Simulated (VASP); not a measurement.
Computed with RPBE GGA, VASP's PBE PAW potentials (set 64) (plane waves; VASP).

VASP ran on this input.

### KPOINTS
```
k-points along high-symmetry lines
15
Line-mode
Reciprocal
  0.000000   0.000000   0.000000 ! GAMMA
 -0.500000  -0.500000   0.000000 ! X

 -0.500000  -0.500000   0.000000 ! X
 -0.375000  -0.375000   0.250000 ! U

 -0.375000  -0.000000   0.375000 ! K
  0.000000   0.000000   0.000000 ! GAMMA

  0.000000   0.000000   0.000000 ! GAMMA
 -0.000000  -0.000000   0.500000 ! L

 -0.000000  -0.000000   0.500000 ! L
 -0.500000  -0.250000   0.250000 ! W

 -0.500000  -0.250000   0.250000 ! W
 -0.500000  -0.500000   0.000000 ! X
```

**INCAR**
```
SYSTEM = GaSb
PREC = Accurate
ENCUT = 520
EDIFF = 1E-7
NELM = 100
ALGO = Normal
LREAL = .FALSE.
LASPH = .TRUE.
ISMEAR = 0
SIGMA = 0.05
GGA = RP
LMAXMIX = 4
LWAVE = .FALSE.
LCHARG = .FALSE.
LORBIT = 11
ICHARG = 11
```

POSCAR:
```
GaSb
6.2880140
  0.0000000000   0.4999999732   0.4999999732
  0.4999999732   0.0000000000   0.4999999732
  0.4999999732   0.4999999732   0.0000000000
Ga Sb
1 1
Direct
  0.0000000000   0.0000000000   0.0000000000
  0.2500000000   0.2500000000   0.2500000000
```

POTCAR, in this order: Ga_d Sb (PBE.64 set). Program: vasp_std. Read from the step before: CHGCAR.

Output of the run:

**OSZICAR**
```
       N       E                     dE             d eps       ncg     rms          rms(c)
DAV:   1     0.802544884441E+02    0.80254E+02   -0.88467E+03  2340   0.166E+03
DAV:   2     0.624610028264E+00   -0.79630E+02   -0.76984E+02  2565   0.311E+02
DAV:   3    -0.524122629473E+01   -0.58658E+01   -0.57584E+01  2925   0.727E+01
DAV:   4    -0.535106967776E+01   -0.10984E+00   -0.10828E+00  2810   0.108E+01
DAV:   5    -0.535389711885E+01   -0.28274E-02   -0.28273E-02  2978   0.155E+00
DAV:   6    -0.535403588646E+01   -0.13877E-03   -0.13877E-03  3299   0.299E-01
DAV:   7    -0.535403672443E+01   -0.83797E-06   -0.83843E-06  2943   0.240E-02
DAV:   8    -0.535403675172E+01   -0.27290E-07   -0.26934E-07  2288   0.348E-03
   1 F= -.53540368E+01 E0= -.53525264E+01  d E =-.302067E-02
```

OUTCAR:
```
 val. band max:        4.1763191233   @ k =   0.0000   0.0000   0.0000

 cond. band min:       4.4331876169   @ k =   0.0000   0.0000   0.0357



 k-point     1 :       0.0000    0.0000    0.0000
  band No.  band energies     occupation
      1     -10.7196      2.00000
      2     -10.7196      2.00000
      3     -10.7196      2.00000
      4     -10.6816      2.00000
      5     -10.6816      2.00000
      6      -6.7235      2.00000
      7       3.7426      2.00000
      8       4.1763      1.44127
      9       4.1763      1.44123
     10       4.1763      1.44123
     11       6.9886      0.00000
     12       6.9886      0.00000
     13       6.9886      0.00000

 k-point     2 :      -0.0357   -0.0357    0.0000
  band No.  band energies     occupation
      1     -10.7200      2.00000
      2     -10.7194      2.00000
      3     -10.7193      2.00000
      4     -10.6816      2.00000
      5     -10.6815      2.00000
      6      -6.7077      2.00000
      7       3.3666      2.00000
      8       4.1141      1.98089
      9       4.1141      1.98089
     10       4.5413      0.00000
     11       6.9419      0.00000
     12       7.0721      0.00000
     13       7.0721      0.00000

 k-point     3 :      -0.0714   -0.0714    0.0000
  band No.  band energies     occupation
      1     -10.7214      2.00000
      2     -10.7187      2.00000
      3     -10.7187      2.00000
      4     -10.6819      2.00000
      5     -10.6814      2.00000
      6      -6.6604      2.00000
      7       2.8333      2.00000
      8       3.9477      2.00000
      9       3.9477      2.00000
     10       5.0329      0.00000
     11       6.8239      0.00000
     12       7.3020      0.00000
     13       7.3020      0.00000

 k-point     4 :      -0.1071   -0.1071    0.0000
  band No.  band energies     occupation
      1     -10.7235      2.00000
      2     -10.7177      2.00000
      3     -10.7177      2.00000
      4     -10.6822      2.00000
...
```

The density is held fixed in this step, so its total energy and stress have no physical meaning. Unless said otherwise, spin-orbit coupling is left out, though it shifts the bands of the heavy elements here.

The band edges printed at the top of OUTCAR don't bound a real gap: at Γ, bands 8 to 10 are degenerate at 4.1763 eV, and 18 electrons fill only nine bands, so the gap is zero at this level. The single level at 3.7426 eV, below them, is the s-like one that is the conduction band edge in real GaSb.

The compound is GaSb in the zinc blende structure. It was relaxed first, which changed the volume by +10 %.
